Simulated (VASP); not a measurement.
All values below come from PBE GGA, VASP's PBE PAW potentials (set 64) (plane waves; VASP).

A VASP calculation is set up with these files.

### KPOINTS
```
Automatic mesh
0
Gamma
6 6 6
0 0 0
```

**POSCAR**
```
CdSe
1
    0.0000000000     3.0855000000     3.0855000000
    3.0855000000     0.0000000000     3.0855000000
    3.0855000000     3.0855000000     0.0000000000
Cd Se
1 1
Direct
 -0.0113433803   0.0113433803   0.0275482094
  0.2500000000   0.2500000000   0.2500000000
```

### INCAR
```
SYSTEM  =  CdSe
PREC  =  Accurate; ENCUT  =  400; LREAL  =  .False.
LASPH  =  .True.
EDIFF  =  1E-6; NELM  =  100; ALGO  =  Normal
LMAXMIX  =  4
ISMEAR  =  0; SIGMA  =  0.05
GGA  =  PE
IBRION  =  2; NSW  =  40; ISIF  =  2
EDIFFG  =  -0.01
LWAVE  =  .False.; LCHARG  =  .False.
```

POTCAR, in this order: Cd Se (PBE.64 set). Program: vasp_std.

Output

### OSZICAR
```
       N       E                     dE             d eps       ncg     rms          rms(c)
DAV:   1     0.934576175440E+02    0.93458E+02   -0.76713E+03  2960   0.998E+02
DAV:   2    -0.194319735166E+01   -0.95401E+02   -0.91793E+02  3422   0.267E+02
DAV:   3    -0.582555712676E+01   -0.38824E+01   -0.38737E+01  3407   0.561E+01
DAV:   4    -0.584462771625E+01   -0.19071E-01   -0.19069E-01  3277   0.386E+00
DAV:   5    -0.584474889202E+01   -0.12118E-03   -0.12118E-03  3377   0.281E-01    0.606E+00
DAV:   6    -0.547423243323E+01    0.37052E+00   -0.69941E-01  3859   0.107E+01    0.476E+00
DAV:   7    -0.545226105805E+01    0.21971E-01   -0.16408E-01  3287   0.306E+00    0.208E+00
DAV:   8    -0.545298510603E+01   -0.72405E-03   -0.14792E-02  3057   0.179E+00    0.244E-01
DAV:   9    -0.545313320054E+01   -0.14809E-03   -0.20414E-03  3432   0.662E-01    0.500E-02
DAV:  10    -0.545320657982E+01   -0.73379E-04   -0.23030E-04  3012   0.219E-01    0.467E-02
DAV:  11    -0.545325687188E+01   -0.50292E-04   -0.88598E-05  2972   0.738E-02    0.151E-02
DAV:  12    -0.545325568054E+01    0.11913E-05   -0.71819E-06  3487   0.390E-02    0.493E-03
DAV:  13    -0.545325641362E+01   -0.73307E-06   -0.23650E-06  2915   0.117E-02
   1 F= -.54532564E+01 E0= -.54532564E+01  d E =-.545326E+01
       N       E                     dE             d eps       ncg     rms          rms(c)
DAV:   1    -0.547231332632E+01   -0.19058E-01   -0.87090E+00  2922   0.228E+01    0.481E-01
DAV:   2    -0.547835291359E+01   -0.60396E-02   -0.69224E-02  3377   0.231E+00    0.191E-01
DAV:   3    -0.547828875861E+01    0.64155E-04   -0.50591E-04  3262   0.225E-01    0.116E-01
DAV:   4    -0.547826015392E+01    0.28605E-04   -0.15450E-04  3297   0.919E-02    0.203E-02
DAV:   5    -0.547826396048E+01   -0.38066E-05   -0.16575E-05  2987   0.299E-02    0.838E-03
DAV:   6    -0.547826415407E+01   -0.19360E-06   -0.10289E-06  2261   0.721E-03
   2 F= -.54782642E+01 E0= -.54782642E+01  d E =-.250077E-01
       N       E                     dE             d eps       ncg     rms          rms(c)
DAV:   1    -0.547952102627E+01   -0.12571E-02   -0.14120E+01  2917   0.291E+01    0.611E-01
DAV:   2    -0.548949340644E+01   -0.99724E-02   -0.11351E-01  3372   0.303E+00    0.233E-01
DAV:   3    -0.548939194833E+01    0.10146E-03   -0.81011E-04  3227   0.290E-01    0.143E-01
DAV:   4    -0.548934866816E+01    0.43280E-04   -0.25140E-04  3282   0.118E-01    0.258E-02
DAV:   5    -0.548935556870E+01   -0.69005E-05   -0.27043E-05  3027   0.383E-02    0.105E-02
DAV:   6    -0.548935612676E+01   -0.55806E-06   -0.18345E-06  3092   0.929E-03
   3 F= -.54893561E+01 E0= -.54893561E+01  d E =-.360997E-01
       N       E                     dE             d eps       ncg     rms          rms(c)
DAV:   1    -0.548989758035E+01   -0.54201E-03   -0.36671E-01  2912   0.466E+00    0.960E-02
DAV:   2    -0.549014515715E+01   -0.24758E-03   -0.28409E-03  3387   0.444E-01    0.344E-02
DAV:   3    -0.549014241482E+01    0.27423E-05   -0.20539E-05  3197   0.425E-02    0.219E-02
DAV:   4    -0.549014140718E+01    0.10076E-05   -0.70194E-06  3307   0.196E-02    0.305E-03
DAV:   5    -0.549014154303E+01   -0.13585E-06   -0.64837E-07  1581   0.635E-03
   4 F= -.54901415E+01 E0= -.54901415E+01  d E =-.785416E-03
       N       E                     dE             d eps       ncg     rms          rms(c)
DAV:   1    -0.549017476357E+01   -0.33356E-04   -0.26290E-01  2917   0.394E+00    0.815E-02
DAV:   2    -0.549035224426E+01   -0.17748E-03   -0.20384E-03  3362   0.376E-01    0.290E-02
DAV:   3    -0.549035035317E+01    0.18911E-05   -0.14735E-05  3227   0.360E-02    0.184E-02
DAV:   4    -0.549034968922E+01    0.66395E-06   -0.49783E-06  3277   0.166E-02
   5 F= -.54903497E+01 E0= -.54903497E+01  d E =-.993562E-03
       N       E                     dE             d eps       ncg     rms          rms(c)
DAV:   1    -0.549035872476E+01   -0.83716E-05   -0.80265E-03  2917   0.689E-01    0.143E-02
DAV:   2    -0.549036413729E+01   -0.54125E-05   -0.62070E-05  3362   0.654E-02    0.518E-03
DAV:   3    -0.549036407793E+01    0.59361E-07   -0.42342E-07  1901   0.627E-03
   6 F= -.54903641E+01 E0= -.54903641E+01  d E =-.143887E-04
```

File OUTCAR:
```
------------------------ aborting loop because EDIFF is reached ----------------------------------------
  FORCE on cell =-STRESS in cart. coord.  units (eV):
  Direction    XX          YY          ZZ          XY          YZ          ZX
  --------------------------------------------------------------------------------------
  Total        0.1678829      0.1672553      0.1678636     -0.0017714     -0.0047964     -0.0022811
  in kB        4.5783638      4.5612485      4.5778386     -0.0483081     -0.1308044     -0.0622085
  external PRESSURE =       4.5724836 kB  Pullay stress =       0.0000000 kB
  volume of cell :       58.75
      direct lattice vectors                 reciprocal lattice vectors
     0.000000000  3.085500000  3.085500000    -0.162048290  0.162048290  0.162048290
     3.085500000  0.000000000  3.085500000     0.162048290 -0.162048290  0.162048290
     3.085500000  3.085500000  0.000000000     0.162048290  0.162048290 -0.162048290
  FREE ENERGIE OF THE ION-ELECTRON SYSTEM (eV)
  ---------------------------------------------------
  free  energy   TOTEN  =        -5.4903640779 eV

  energy  without entropy=       -5.4903640779  energy(sigma->0) =       -5.49036408

 reached required accuracy - stopping structural energy minimisation
```
(Selected blocks of OUTCAR.)

### CONTCAR
```
CdSe
   1.00000000000000
     0.0000000000000000    3.0855000000000001    3.0855000000000001
     3.0855000000000001    0.0000000000000000    3.0855000000000001
     3.0855000000000001    3.0855000000000001    0.0000000000000000
  Cd              Se
     1     1
Direct
     0.9943434380482045    0.0056011920257785    0.0136866371363667
     0.2443131816517977    0.2557421882742193    0.2638615722636358
```

The compound is CdSe in the zinc blende structure, whereas wurtzite is the usual form. In the starting cell atoms are displaced from their ideal sites. This run relaxes the ions in a fixed cell.
